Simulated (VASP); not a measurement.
```xyz
2
Lattice="0.0000 3.1031 3.1031 3.1031 0.0000 3.1031 3.1031 3.1031 0.0000" Properties=species:S:1:pos:R:3 pbc="T T T"
Sr     0.0000     0.0000     0.0000
Se     3.1031     3.1031     3.1031
```

Method: SCAN meta-GGA, VASP's PBE PAW potentials (set 64) (plane waves; VASP). Numerical set-up: 520 eV cut-off, 7×7×7 Γ-centred mesh, Gaussian smearing of 0.050 eV, potentials Sr_sv Se.

Problem. Predict the energy per atom (σ→0), pressure.

Solution. 
```json
{
 "energy per atom (σ→0)": "-23.516 eV/atom",
 "pressure": "1.48 GPa"
}
```

The compound is SrSe in the rock salt structure. This cell is one point of a volume scan, at 0.97 of the reference volume.
